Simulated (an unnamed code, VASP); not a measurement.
## SnCl2 (1T-SnCl2, 1 layer): VASP beside the unnamed code

Wanted: the spread between two codes on one cell, functional and k mesh. Of the first pair: The structure shown is the start of the unnamed-code relaxation below; VASP solves that cell, so the two are compared at the walk's first step.

Method: plane waves, with VASP 6.6.1 beside it; PBE, in the unnamed code.

### Step 1. Starting point

The cell holds 3 atoms: 2 Cl and 1 Sn. Its edges and angles: a = 3.284 Å, b = 3.284 Å, c = 24.812 Å, α = 90.0°, β = 90.0°, γ = 120.0°. Vacuum lies along c.

### Step 2. The unnamed code: relaxation, PBE

The unnamed code runs on its default PAW (the set named soft_2) files.

The two programs are compared at the cell with which this relaxation starts, whose forces are those of its first step.

Input file input.yaml:

```yaml
crystal:
  lattice:
    - [3.284153, 0.0, 0.0]
    - [-1.6420765, 2.8441599279, 0.0]
    - [0.0, 0.0, 24.8119316783]
  atoms:
    - { symbol: Cl, position: [0.6666666667, 0.3333333333, 0.4433350915] }
    - { symbol: Sn, position: [0.0, 0.0, 0.5] }
    - { symbol: Cl, position: [0.3333333333, 0.6666666667, 0.5566649085] }
kpoints:
  mp_grid: { grid: [12, 12, 1] }
hamiltonian:
  xc: pbe
scf:
  occupations: { method: fermi_dirac, width: 0.05 }
  convergence: { dr2_threshold: 1.0e-08 }
efield:
  axis: 3
  dipole_correction: true
  ramp_position: 0.97
  ramp_width: 0.04
relax:
  f_tol: 0.01
  cell: { fix: [c, alpha, beta] }
output:
  write_potential: true
  write_density: true
  volumetric_format: npy
```

Run with:

```bash
dft run input.yaml --threads 4 --pin off --max-ram 8192MiB --backend cpu --events-out ev --progress --plain --runs-dir out
```

Numbers of over 12 decimals in the logs are rounded to 6 here.

Log:

```text
Warning: relax.cell: scf.convergence.dr2_threshold = 1e-8 eV is looser than the 3e-10 eV advised for a relaxation that steers and ends on the stress (1e-10 eV for each atom of the cell: 3). What an SCF threshold leaves in a stress goes as its square root, and in the free energy as the threshold itself, and one threshold admits the most on a small cell: [figures from the program's tests cut] Set scf.convergence.dr2_threshold to 3e-10 eV or tighter. The threshold is an SCF's pass mark: one that does not reach it within its budget of iterations ends unconverged, or closes short of it on a stop that the run arms, and scf.convergence.dr2_threshold's page says what that costs each kind of run
Engine: dft, aarch64-unknown-linux-gnu
Pseudopotentials: kind: paw
Pseudopotential: Cl, paw, valence charge 7, recommended cutoff 420 eV (normal), Cl.paw
Pseudopotential: Sn, paw, valence charge 14, recommended cutoff 420 eV (normal), Sn.paw
Functional definition: PBE
  parameter kappa = 0.804
  parameter beta = 0.066725
  exchange = pbe_x(kappa = kappa, mu = beta*pi^2/3)
  correlation = pbe_c(beta = beta)
Crystal: 3 atoms, lattice volume = 231.760 Å³
Basis set: ecut = 420 eV, 4619 PW (Γ), exchange–correlation on 48×48×360 points (8 copies of the dense FFT grid, shifted against one another)
Bands: 18, of which v1, the nominal top of the filled ones, is band 14 counted from 1 (13 counted from 0)
Symmetry: 6 space group operations
k-points: 19 of 144 (time reversal used)
Non-local potential: Cl, projectors of the file, l = 0: 2, l = 1: 2, l = 2: 2
Non-local potential: Sn, projectors of the file, l = 0: 2, l = 1: 2, l = 2: 2, l = 3: 2
PAW form: soft (Blöchl's): semilocal exchange-correlation on the pseudo side does not see the compensation charge
PAW one-centre angular grid: Cl, 110 points (default); XC on 64 Gauss nodes
PAW one-centre angular grid: Sn, 590 points (default); XC on 64 Gauss nodes
Initial density: superposition of atomic densities (neutral atoms: chi_scale 0, normalization atom), corrected by the library's trained network
Initial wavefunctions: pseudopotential atomic-orbital guess
Functional: x = pbe(κ = 0.804, μ = 0.219515), c = pbe(β = 0.066725)
SCF iter   1: F=—  HF=-8180.005500 eV  |F-HF|=—  |Δ(HF+E_count)|=         —  Δρ=4.59e-3  dr2=8.46e-2  ethr=1.77e-3  p=-0.000 e·Å  D=-8.12e-7 V/Å  ΔV_dip=0.00 eV  dr2_dipole=3.28e-10  V_vac-E_F(+/−)=2.47/2.47 eV  ⟨swp⟩=11.2  Hψ=2778  notcnv=0
efield: sawtooth ramp at fractional position 0.9700 (set: `efield.ramp_position`, or a place that a band, a saddle search or an elastic batch's reference lends), width 0.0400; the density the first Hamiltonian is built on has a dipole p = -0.000 e·Å; the dipole correction subtracts the counter field D = -8.12e-7 V/Å, which shifts the + side's vacuum level by +0.00 eV against the − side's; the planar-averaged density in the ramp window peaks in size at 4.0e-7 e/Å³
preconditioner: auto → none  [insulator: Δε(μ)=0.740 eV  Ē_g=17.434 eV  σ=0.050 eV  W_gap=1.00  n_scr=14 (ndim 8)  ℏωp=12.9 eV  f_vac=0.744  D(μ)=0.00/eV (n_scr^D=0)  ε∞_Penn≈1.5]
SCF iter   2: F=—  HF=-8179.992617 eV  |F-HF|=—  |Δ(HF+E_count)|=   1.29e-2  Δρ=3.02e-3  dr2=3.34e-2  ethr=3.02e-4  p=0.000 e·Å  D=1.05e-5 V/Å  ΔV_dip=-0.00 eV  dr2_dipole=1.46e-9  V_vac-E_F(+/−)=2.99/2.99 eV  ⟨swp⟩=4.3  Hψ=1014  notcnv=0
SCF iter   3: F=—  HF=-8179.985808 eV  |F-HF|=—  |Δ(HF+E_count)|=   6.81e-3  Δρ=1.70e-3  dr2=4.41e-3  ethr=1.19e-4  p=-0.000 e·Å  D=-6.13e-6 V/Å  ΔV_dip=0.00 eV  dr2_dipole=4.56e-9  V_vac-E_F(+/−)=2.75/2.75 eV  ⟨swp⟩=3.1  Hψ=562  notcnv=0
SCF iter   4: F=—  HF=-8179.985899 eV  |F-HF|=—  |Δ(HF+E_count)|=   9.04e-5  Δρ=4.43e-4  dr2=3.07e-4  ethr=1.58e-5  p=0.000 e·Å  D=5.56e-5 V/Å  ΔV_dip=-0.00 eV  dr2_dipole=2.02e-7  V_vac-E_F(+/−)=2.79/2.79 eV  ⟨swp⟩=2.3  Hψ=487  notcnv=0
SCF iter   5: F=—  HF=-8179.985906 eV  |F-HF|=—  |Δ(HF+E_count)|=   7.33e-6  Δρ=6.91e-5  dr2=2.87e-5  ethr=1.10e-6  p=-0.000 e·Å  D=-2.47e-4 V/Å  ΔV_dip=0.01 eV  dr2_dipole=3.73e-6  V_vac-E_F(+/−)=2.80/2.79 eV  ⟨swp⟩=2.7  Hψ=715  notcnv=0
SCF iter   6: F=—  HF=-8179.985925 eV  |F-HF|=—  |Δ(HF+E_count)|=   1.94e-5  Δρ=8.14e-5  dr2=1.46e-4  ethr=1.02e-7  p=0.001 e·Å  D=6.61e-4 V/Å  ΔV_dip=-0.02 eV  dr2_dipole=2.73e-5  V_vac-E_F(+/−)=2.79/2.81 eV  ⟨swp⟩=2.3  Hψ=614  notcnv=0
SCF iter   7: F=—  HF=-8179.985909 eV  |F-HF|=—  |Δ(HF+E_count)|=   1.63e-5  Δρ=1.27e-5  dr2=4.46e-7  ethr=1.02e-7  p=0.000 e·Å  D=3.04e-5 V/Å  ΔV_dip=-0.00 eV  dr2_dipole=5.45e-8  V_vac-E_F(+/−)=2.80/2.80 eV  ⟨swp⟩=2.6  Hψ=560  notcnv=0
[...]
SCF iter   8: F=-8186.148550 eV  HF=-8186.148550 eV  |F-HF|=3.63e-10  |Δ(HF+E_count)|=   3.05e-8  Δρ=5.20e-7  dr2=1.38e-9  ethr=3.57e-11  p=0.000 e·Å  D=4.66e-6 V/Å  ΔV_dip=-0.00 eV  dr2_dipole=1.94e-11  V_vac-E_F(+/−)=5.54/5.54 eV  ⟨swp⟩=7.1  Hψ=2214  notcnv=0
SCF 13 converged in 8 iterations: F = -8186.148550 eV  dr2 = 1.38e-9
relax step  13: F+E_penalty+E_count = -8186.14855035 eV  Δ(F+E_penalty+E_count) = -1.363e-2 eV  max|allowed force component| = 4.538e-3 eV/Å  Δτ_max = 0.0633 Å  P = +0.004 GPa  Ω = 395.672 Å³  energy of the carried Pulay correction = -1.022e-3 eV  fix = [c, alpha, beta]  reactions: c -0.004 GPa  (8 SCF iters, accepted)
iter 1 solved again at ethr=1.00e-6 eV; its pass at ethr=3.10e-3 eV (dr2=2.81e-4 eV) is discarded
SCF iter   1: F=—  HF=-8186.149571 eV  |F-HF|=—  |Δ(HF+E_count)|=         —  Δρ=3.91e-5  dr2=8.40e-7  ethr=1.00e-6  p=0.000 e·Å  D=4.66e-6 V/Å  ΔV_dip=-0.00 eV  dr2_dipole=2.09e-11  V_vac-E_F(+/−)=5.54/5.54 eV  ⟨swp⟩=3.0  Hψ=3089  notcnv=0
efield: sawtooth ramp at fractional position 0.9700 (set: `efield.ramp_position`, or a place that a band, a saddle search or an elastic batch's reference lends), width 0.0400; the density the first Hamiltonian is built on has a dipole p = 0.000 e·Å; the dipole correction subtracts the counter field D = 4.66e-6 V/Å, which shifts the + side's vacuum level by -0.00 eV against the − side's; the planar-averaged density in the ramp window peaks in size at 2.1e-7 e/Å³
eigensolver tolerance schedule: the retry pair's looser diagonalisation over-reported the residual by 333.90 of it (diagonalisation noise at 0.12 of the residual, at the tolerance the schedule requests for it); recorded, not acted on — ethr = c·dr2/N_el stays at c = 1.0e-1
preconditioner: auto → Resta (q_TF=auto, 1.755 Å⁻¹)  ε∞=1.6  [insulator: Δε(μ)=2.384 eV  Ē_g=9.966 eV  σ=0.050 eV  W_gap=1.00  n_scr=30 (ndim 8)  ℏωp=7.9 eV  f_vac=0.748  D(μ)=0.00/eV (n_scr^D=0)  ε∞_Penn≈1.6  vacuum switching on, ρ_ref=7.2e-3 e/Å³]
SCF iter   2: F=—  HF=-8186.149496 eV  |F-HF|=—  |Δ(HF+E_count)|=   7.45e-5  Δρ=1.91e-5  dr2=1.98e-7  ethr=3.00e-9  p=0.000 e·Å  D=3.32e-6 V/Å  ΔV_dip=-0.00 eV  dr2_dipole=7.87e-11  V_vac-E_F(+/−)=5.54/5.54 eV  ⟨swp⟩=2.0  Hψ=608  notcnv=0
SCF iter   3: F=—  HF=-8186.149523 eV  |F-HF|=—  |Δ(HF+E_count)|=   2.72e-5  Δρ=3.92e-6  dr2=1.44e-8  ethr=7.06e-10  p=0.000 e·Å  D=8.62e-6 V/Å  ΔV_dip=-0.00 eV  dr2_dipole=7.29e-10  V_vac-E_F(+/−)=5.54/5.54 eV  ⟨swp⟩=2.0  Hψ=475  notcnv=0
SCF iter   4: F=—  HF=-8186.149526 eV  |F-HF|=—  |Δ(HF+E_count)|=   2.54e-6  Δρ=1.16e-6  dr2=2.17e-8  ethr=3.57e-11  p=-0.000 e·Å  D=-3.08e-6 V/Å  ΔV_dip=0.00 eV  dr2_dipole=3.00e-9  V_vac-E_F(+/−)=5.54/5.54 eV  ⟨swp⟩=12.9  Hψ=2547  notcnv=0
SCF iter   5: F=-8186.149526 eV  HF=-8186.149526 eV  |F-HF|=7.42e-9  |Δ(HF+E_count)|=   1.42e-8  Δρ=3.42e-7  dr2=9.79e-10  ethr=3.57e-11  p=0.000 e·Å  D=6.24e-6 V/Å  ΔV_dip=-0.00 eV  dr2_dipole=1.07e-10  V_vac-E_F(+/−)=5.54/5.54 eV  ⟨swp⟩=6.5  Hψ=2089  notcnv=0
SCF 14 converged in 5 iterations: F = -8186.149526 eV  dr2 = 9.79e-10
relax step  14: F+E_penalty+E_count = -8186.14952584 eV  Δ(F+E_penalty+E_count) = -9.755e-4 eV  max|allowed force component| = 5.097e-3 eV/Å  Δτ_max = 0.0000 Å  P = +0.003 GPa  Ω = 395.672 Å³  fix = [c, alpha, beta]  reactions: c -0.006 GPa  stress off target by 6.94e-3 GPa on what of the cell is left free  SCF on the basis re-selected at this cell (its energy is not comparable with the rows above)  (5 SCF iters)
basis re-selected at this cell: Δ(F+E_penalty+E_count) = -9.755e-4 eV, ΔP = -0.001 GPa vs the last step (what re-selecting the basis moved, of the pressure what is left beyond the Pulay correction that the steps carried, after the strain that the cell walked since its last selection, with what the two solves' SCF thresholds leave and, on support functions, any second-order correction that the steps lacked; it is no m [...]
WARN: The output density's exchange-correlation potential varies sharply where the density is thin. Do not read a vacuum level from v_tot or v_xc, or from such a field of the output density. On a cell that repeats whose density bears no net charge and no dipole along the vacuum's axis use v_es (v_loc + v_h of the components); under efield.dipole_correction with no amplitude use v_es + v_field, which holds any externa [...]
SCF converged after 5 iterations
Free energy (F): -8186.149526 eV
Harris-Foulkes:  -8186.149526 eV  (|F-HF|=7.42e-9)
Internal energy: -8186.149526 eV  (E = F + TS)
E sigma→0 (E₀):  -8186.149526 eV
Fermi energy:    -3.250553 eV
Dipole field:    D = -0.000004 V/Å  (p = -0.000008 e·Å, saw-weighted, corrected)
Work function:   Φ+ = 5.5427 eV   Φ− = 5.5426 eV
Levels:          The Fermi level and band energies are counted from a zero that moves with the ramp; work functions are not
--- Per-component energies (eV) ---
  E_band       = -422.897925
  E_kinetic    = 504.387157
  E_local      = -14442.560616  (includes V_loc(G=0)·N_el)
  E_nonlocal   = 23.553242
  E_hartree    = 7085.039034
  E_xc         = -597.135892
  E_vxc        = -339.599798  (∫ρ·V_xc dr)
  E_paw        = -5448.547563  (= ΣΔE_a)
  E_vpaw       = -338.755826  (= ΣTr[D̂ρ^β])
  E_aug_tail   = 0.000182  (compensation charges beyond the density's cutoff)
  E_efield     = 0.000000  (sawtooth field / dipole correction)
  E_vefield    = 0.000025  (∫n·V_field dr)
  E_ewald      = 4689.114930
  E_smearing   = -0.000000  (= −TS)
  E_closure    = 0.000000  (closes the sum)
  Σ components = -8186.149526   (vs F -8186.149526, Δ=0.00e0)
--- Forces (eV/Å), atoms counted from 1 ---
  atom   1  Cl     0.00000000     0.00000000     0.00509625
  atom   2  Sn     0.00000000     0.00000000    -0.00014928
  atom   3  Cl     0.00000000    -0.00000000    -0.00494799
  max |Σ_I F_I| component: 1.02e-6 eV/Å
--- Stress (GPa, compression-positive) ---
        0.006940       0.000000      -0.000000
        0.000000       0.006940       0.000000
       -0.000000       0.000000      -0.006080
  P = ⅓ Tr σ = 0.0026 GPa (0.026 kbar)
--- Band table (eV; the first three rows and the last of 19) ---
  k-point 0: bands = [... 10 lower, -6.4228, -6.4228, -6.1626, -5.2699, -2.1102, -0.4250, -0.4250, 1.7780]
  k-point 1: bands = [... 10 lower, -6.4573, -6.3577, -6.1566, -5.1451, -1.9490, -0.5137, -0.3621, 1.8920]
  k-point 2: bands = [... 10 lower, -6.5969, -6.3077, -6.1541, -4.9271, -1.5938, -0.6009, -0.1988, 2.1384]
  k-point 18: bands = [... 10 lower, -7.2960, -6.2376, -6.2376, -4.4943, -0.0514, -0.0514, 0.1201, 3.5061]
--- Relaxed structure (12 steps of the walk, 12 accepted, 2 SCFs on fresh bases) ---
  F+E_penalty+E_count = -8186.14952584 eV   max|allowed force component| = 5.097e-3 eV/Å   (the final SCF, on the basis selected at the relaxed cell)
  cell:  # Å, volume = 395.6718 Å³
    - [4.291133, 0, 0]
    - [-2.145566, 3.716230, 0]
    - [0, 0, 24.8119316783]
  atoms:
    - { symbol: Cl, position: [0.666667, 0.333333, 0.439856] }
    - { symbol: Sn, position: [0, 0, 0.500001] }
    - { symbol: Cl, position: [0.333333, 0.666667, 0.560143] }
```

Run time: 33 s. Hardware: 4 threads of Arm Neoverse V1, shared host; peak memory 0.66 GiB.

### Step 3. VASP: single point, PBE, start cell, pair 1

The same cell, functional, mesh and smearing now go to VASP, with its own data sets.

Lines of VASP's logs that name or quote its potential files are left out.

Input file INCAR:

```
SYSTEM = SnCl2
PREC = Accurate
ENCUT = 400
EDIFF = 1E-06
NELM = 120
ISMEAR = -1
SIGMA = 0.05
LREAL = .FALSE.
ALGO = Normal
GGA = PE
NBANDS = 20
LORBIT = 11
LWAVE = .FALSE.
LCHARG = .FALSE.
ISIF = 2
LDIPOL = .TRUE.
IDIPOL = 3
DIPOL = 0.5 0.5 0.5
LVHAR = .TRUE.
LASPH = .TRUE.
GGA_COMPAT = .FALSE.
EFERMI = MIDGAP
NELMDL = -8
```

Input file POSCAR:

```
SnCl2
1.0
    3.2841530000      0.0000000000      0.0000000000
   -1.6420760000      2.8441600000      0.0000000000
    0.0000000000      0.0000000000     24.8119320000
Cl Sn
2 1
Direct
    0.6666664051      0.3333332161      0.4433350857
    0.3333332904      0.6666667839      0.5566649143
    0.0000000000      0.0000000000      0.5000000000
```

Input file KPOINTS:

```
Automatic mesh
0
Gamma
12 12 1
0 0 0
```

Potentials, in the order of the species: Cl and Sn_d (PBE family, release 64).

Run with:

```bash
mpirun -np 1 vasp_std
```

Log:

```text
[banner, memory and clock lines left out]
running    1 mpi-ranks, on    1 nodes
 distrk:  each k-point on    1 cores,    1 groups
 distr:  one band on    1 cores,    1 groups

 POSCAR found type information on POSCAR ClSn
 POSCAR found :  2 types and       3 ions
 LDA part: xc-table for (Slater+PW92), standard interpolation
 POSCAR, INCAR and KPOINTS ok, starting setup
 FFT: planning ... GRIDC
 FFT: planning ... GRID_SOFT
 FFT: planning ... GRID
 WAVECAR not read
 entering main loop
       N       E                     dE             d eps       ncg     rms          rms(c)
DAV:   1     0.232537309250E+03    0.23254E+03   -0.11220E+04   888   0.979E+02
DAV:   2     0.249109261405E+02   -0.20763E+03   -0.20110E+03  1016   0.247E+02
DAV:   3    -0.347436908012E+01   -0.28385E+02   -0.27852E+02   960   0.110E+02
DAV:   4    -0.452566601463E+01   -0.10513E+01   -0.10470E+01  1032   0.231E+01
DAV:   5    -0.455106995193E+01   -0.25404E-01   -0.25389E-01  1084   0.357E+00
DAV:   6    -0.455188140107E+01   -0.81145E-03   -0.81138E-03  1108   0.592E-01
DAV:   7    -0.455192600776E+01   -0.44607E-04   -0.44606E-04  1144   0.118E-01
DAV:   8    -0.455192690033E+01   -0.89257E-06   -0.89253E-06   992   0.139E-02    0.215E+01
DAV:   9    -0.429264202894E+01    0.25928E+00   -0.42254E-01   952   0.415E+00    0.123E+01
DAV:  10    -0.426822119174E+01    0.24421E-01   -0.36151E-01  1068   0.358E+00    0.123E+00
DAV:  11    -0.426057695341E+01    0.76442E-02   -0.57130E-02   880   0.148E+00    0.376E-01
DAV:  12    -0.426083149851E+01   -0.25455E-03   -0.29196E-03   920   0.470E-01    0.949E-02
DAV:  13    -0.426086360557E+01   -0.32107E-04   -0.17312E-04  1160   0.976E-02    0.408E-02
DAV:  14    -0.426087087323E+01   -0.72677E-05   -0.51463E-05  1016   0.618E-02    0.189E-02
DAV:  15    -0.426088060699E+01   -0.97338E-05   -0.41966E-06  1048   0.169E-02    0.110E-02
DAV:  16    -0.426090843217E+01   -0.27825E-04   -0.56223E-06   820   0.118E-02    0.394E-03
DAV:  17    -0.426094712330E+01   -0.38691E-04   -0.42556E-06   708   0.701E-03    0.523E-03
DAV:  18    -0.426098218597E+01   -0.35063E-04   -0.46921E-06   740   0.706E-03    0.156E-03
DAV:  19    -0.426098719336E+01   -0.50074E-05   -0.26527E-07   840   0.224E-03    0.103E-03
DAV:  20    -0.426099818152E+01   -0.10988E-04   -0.44025E-07   764   0.339E-03    0.844E-04
DAV:  21    -0.426100050292E+01   -0.23214E-05   -0.42647E-08   808   0.844E-04    0.278E-04
DAV:  22    -0.426100302997E+01   -0.25271E-05   -0.97438E-08   764   0.969E-04    0.262E-04
DAV:  23    -0.426100326125E+01   -0.23128E-06   -0.67437E-09   756   0.479E-04
   1 F= -.42610033E+01 E0= -.42609876E+01  d E =-.312773E-04
```

(Continued in part 2 of 2.)

[Lines on the potential files, build, host, timing and source positions are cut from VASP's logs without a mark.]

[Logs are printed without paths, hosts, clocks, repeated set-up lines and the standing remarks that a program may print on its own settings, such as how far it seeks lower states.]

[Hosts, paths, dates, database ids (printed as entryN), source tags and the programs' standing remarks are cut or masked in the printed files.]

[VASP runs that did not converge can be left out without a line of their own.]
